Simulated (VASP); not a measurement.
Method: r2SCAN meta-GGA, VASP's PBE PAW potentials (set 64) (plane waves; VASP).

The input files of a VASP run:

File POSCAR:
```
W
1.0
  2.7593899094   0.0000000000   0.0000000000
 -1.3796949547   2.3897018096   0.0000000000
  0.0000000000   0.0000000000   4.9629039188
W
2
Cart
 -0.0000013797   1.5931353363   1.2407259797
  1.3796963344   0.7965664733   3.7221779391
```

**KPOINTS**
```
Automatic mesh
0
Gamma
14 14 7
0 0 0
```

### INCAR
```
SIGMA=0.1   ! width (eV)
EDIFFG=-0.01
LCHARG=.FALSE.
LMAXMIX=6   ! l cut-off of mixed one-centre charges
IBRION=2
EDIFF=1E-6   ! SCF stop (eV)
ISIF=3   ! ions, shape and volume
LWAVE=.FALSE.
ISMEAR=1   ! Methfessel-Paxton
ALGO=Normal
METAGGA=R2SCAN
SYSTEM=W
LASPH=.TRUE.   ! aspherical one-centre terms
NSW=60
LREAL=.FALSE.   ! projection in real space or not
PREC=Accurate
ENCUT=400   ! plane-wave cut-off (eV)
NELM=100   ! most electronic steps
LMIXTAU=.TRUE.
```

POTCAR, in this order: W_sv (PBE.64 set). Program: vasp_std.

Unless said otherwise, spin-orbit coupling is left out, though it shifts the bands of the heavy elements here.

Problem. Estimate the energy per atom (σ→0) and band gap (on the k-mesh).

Solution. 
The energy per atom (σ→0) comes out as -50.781 eV/atom, and the band gap (on the k-mesh) is none (metal, semimetal or under 0.01 eV).

OSZICAR:
```
...
DAV:   1    -0.101562855392E+03   -0.28102E-04   -0.71831E-04  3456   0.308E-01    0.391E-02
DAV:   2    -0.101562833264E+03    0.22128E-04   -0.37766E-05  3500   0.643E-02    0.130E-02
DAV:   3    -0.101562830587E+03    0.26768E-05   -0.12692E-05  4064   0.361E-02    0.855E-03
DAV:   4    -0.101562825505E+03    0.50821E-05   -0.18127E-06  2270   0.145E-02    0.130E-03
DAV:   5    -0.101562831919E+03   -0.64141E-05   -0.83646E-07  1770   0.103E-02    0.123E-03
DAV:   6    -0.101562830207E+03    0.17126E-05   -0.99746E-08  1732   0.352E-03    0.139E-04
DAV:   7    -0.101562831153E+03   -0.94604E-06   -0.21868E-08  1734   0.160E-03
   5 F= -.10156283E+03 E0= -.10156275E+03  d E =-.242641E-05
```

The structure was generated: W was put into the hcp type (P6_3/mmc), which need not be its known phase. This run relaxes it. Symmetry was kept, so distortions that lower it aren't found. The start is the result of an earlier pass.
